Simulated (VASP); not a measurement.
VASP runs on Cu$_{3}$Sn (space group Pmmn) share one base input (PBEsol GGA, plane waves, VASP's PBE PAW potentials (set 64)) and change the settings named in each case.

**INCAR**
```
# general
SYSTEM  = Cu3Sn
PREC    = Accurate
ENCUT   = 300
LREAL   = .False.   # projection in real space or not
LASPH   = .True.   # aspherical one-centre terms

# electronic loop
EDIFF   = 1E-6
NELM    = 100   # most electronic steps
ALGO    = Normal   # blocked Davidson
LMAXMIX = 4   # l cut-off of mixed one-centre charges

# smearing
ISMEAR  = -1   # Fermi-Dirac
SIGMA   = 0.1   # width (eV)

# functional
GGA     = PS

# ions
ISIF    = 2

# output
LWAVE   = .False.
LCHARG  = .False.
```

### POSCAR
```
Cu3Sn
1
    4.3236900000     0.0000000000     0.0000000000
    0.0000000000     5.4325200000     0.0000000000
    0.0000000000     0.0000000000     4.7645700000
Cu Sn
6 2
Direct
  0.5000000000   0.0000000000   0.3010000000
  0.0000000000   0.5000000000   0.6990000000
  0.0000000000   0.7505200000   0.1558100000
  0.0000000000   0.2494800000   0.1558100000
  0.5000000000   0.7494800000   0.8441900000
  0.5000000000   0.2505200000   0.8441900000
  0.5000000000   0.5000000000   0.3411800000
  0.0000000000   0.0000000000   0.6588200000
```

File KPOINTS:
```
Automatic mesh
0
Gamma
4 3 4
0 0 0
```

POTCAR, in this order: Cu Sn_d (PBE.64 set). Program: vasp_std.

```json
[
 {"change": "base run", "E(σ→0) (eV/atom)": "-4.3089", "pressure (GPa)": "-3.32", "largest force (eV/Å)": "0.061", "−TS (eV)": "-0.0735"},
 {"change": "GGA removed, POTCAR Cu Sn_d (LDA.64 set)", "E(σ→0) (eV/atom)": "-4.6475", "pressure (GPa)": "…", "largest force (eV/Å)": "…", "−TS (eV)": "…"},
 {"change": "GGA_COMPAT = .FALSE., LNONCOLLINEAR = .TRUE., LSORBIT = .TRUE., MAGMOM = 0.0 0.0 0.0 0.0 0.0 0.0 0.0 0.0 0.0 0.0 0.0 0.0 0.0 0.0 0.0 0.0 0.0 0.0 0.0 0.0 0.0 0.0 0.0 0.0, program vasp_ncl", "E(σ→0) (eV/atom)": "-4.3258", "pressure (GPa)": "…", "largest force (eV/Å)": "…", "−TS (eV)": "…"},
 {"change": "KPOINTS 3×2×2 Γ-centred mesh", "E(σ→0) (eV/atom)": "-4.3060", "pressure (GPa)": "-2.90", "largest force (eV/Å)": "0.101", "−TS (eV)": "-0.1224"}
]
```

**Question.** What belongs in the gaps?

**Answer.** 
- GGA_COMPAT = .FALSE., LNONCOLLINEAR = .TRUE., LSORBIT = .TRUE., MAGMOM = 0.0 0.0 0.0 0.0 0.0 0.0 0.0 0.0 0.0 0.0 0.0 0.0 0.0 0.0 0.0 0.0 0.0 0.0 0.0 0.0 0.0 0.0 0.0 0.0, program vasp_ncl, pressure (GPa): -3.15
- GGA_COMPAT = .FALSE., LNONCOLLINEAR = .TRUE., LSORBIT = .TRUE., MAGMOM = 0.0 0.0 0.0 0.0 0.0 0.0 0.0 0.0 0.0 0.0 0.0 0.0 0.0 0.0 0.0 0.0 0.0 0.0 0.0 0.0 0.0 0.0 0.0 0.0, program vasp_ncl, largest force (eV/Å): 0.060
- GGA_COMPAT = .FALSE., LNONCOLLINEAR = .TRUE., LSORBIT = .TRUE., MAGMOM = 0.0 0.0 0.0 0.0 0.0 0.0 0.0 0.0 0.0 0.0 0.0 0.0 0.0 0.0 0.0 0.0 0.0 0.0 0.0 0.0 0.0 0.0 0.0 0.0, program vasp_ncl, −TS (eV): -0.0738
- GGA removed, POTCAR Cu Sn_d (LDA.64 set), pressure (GPa): -7.49
- GGA removed, POTCAR Cu Sn_d (LDA.64 set), largest force (eV/Å): 0.103
- GGA removed, POTCAR Cu Sn_d (LDA.64 set), −TS (eV): -0.0728

Energies of different potentials or functionals have different zeros.  Unless said otherwise, spin-orbit coupling is left out, though it shifts the bands of the heavy elements here. At 300 eV the pressure can carry a Pulay error. The 4×3×4 mesh is coarse for a metal: pressure, forces and −TS differ more between the two meshes than with spin-orbit coupling, so their absolute values aren't converged, and the small spin-orbit shifts hold for this mesh only.

Left out are runs that ran out of time, are held back, or changed the cell or the kind of run, fixed moments of cells without a moment, rows past the twelfth, gaps on odd meshes, pressures of charged cells and columns that move by less than the noise.

The structure comes from a computed database's Cu3Sn entry (Pmmn); how it stands against other phases isn't given here. The cell was not relaxed at this level, forces remain on its atoms.
